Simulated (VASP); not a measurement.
A convergence study with VASP on TmTe (space group I4mm): a few settings are varied, all else stays as given below, so the limit is that of these other settings. The cell's lengths are 1 % over those of the tabulated start and one atom is moved, so it is off equilibrium.

```
CELL_PARAMETERS angstrom
      0.00000     3.05828     3.05828
      3.05828     0.00000     3.05828
      3.05828     3.05828     0.00000
ATOMIC_POSITIONS crystal
  Tm 0.50000 0.50000 0.50000
  Te 0.99009 0.00991 0.00991
```

These are PBEsol GGA, VASP's PBE PAW potentials (set 64) (plane waves; VASP) values and carry that method's errors. The last row used: 900 eV cut-off, 9×9×9 Γ-centred mesh, first-order Methfessel-Paxton smearing of 0.10 eV, potentials Tm_3 Te_GW.

The 4f electrons are frozen in the core of the lanthanide potential, so 4f levels, which can set the real gap, and their magnetism are missing. Tm_3 also holds thulium trivalent, whereas TmTe at ambient pressure is a semiconductor with divalent thulium, so the pressures and the metallic state here are those of a trivalent model.  Energies of different potentials or hybrids have different zeros.

| setting | E (eV/atom) | pressure (GPa) | plane waves |
|---|---|---|---|
| ENCUT = 300, POTCAR Tm_3 Te | … | … | 684 |
| ENCUT = 400, POTCAR Tm_3 Te | -5.4136 | -3.86 | 1049 |
| ENCUT = 520, POTCAR Tm_3 Te | -5.4137 | -3.85 | 1558 |
| ENCUT = 700, POTCAR Tm_3 Te | -5.4137 | -3.85 | 2424 |
| ENCUT = 900, POTCAR Tm_3 Te | -5.4137 | -3.85 | 3530 |
| ENCUT = 300, POTCAR Tm_3 Te_GW | -5.4166 | -3.90 | 684 |
| ENCUT = 400, POTCAR Tm_3 Te_GW | … | -3.90 | 1049 |
| ENCUT = 520, POTCAR Tm_3 Te_GW | -5.4169 | -3.89 | 1558 |
| ENCUT = 700, POTCAR Tm_3 Te_GW | -5.4169 | -3.89 | 2424 |
| ENCUT = 900, POTCAR Tm_3 Te_GW | -5.4172 | -3.89 | 3530 |

Some entries are withheld; supply them.

- ENCUT = 300, POTCAR Tm_3 Te, E (eV/atom): -5.4133
- ENCUT = 300, POTCAR Tm_3 Te, pressure (GPa): -3.87
- ENCUT = 400, POTCAR Tm_3 Te_GW, E (eV/atom): -5.4168

Left out are rungs that failed or repeat a setting and relaxations that didn't move; long series are thinned to 24 rows.

The structure comes from a computed database's TmTe entry (space group no. 225); how it stands against other phases isn't given here. The cell was not relaxed at this level, it is distorted from the ideal structure. The electron count is odd and the run is not spin-polarised, which forces a metal.
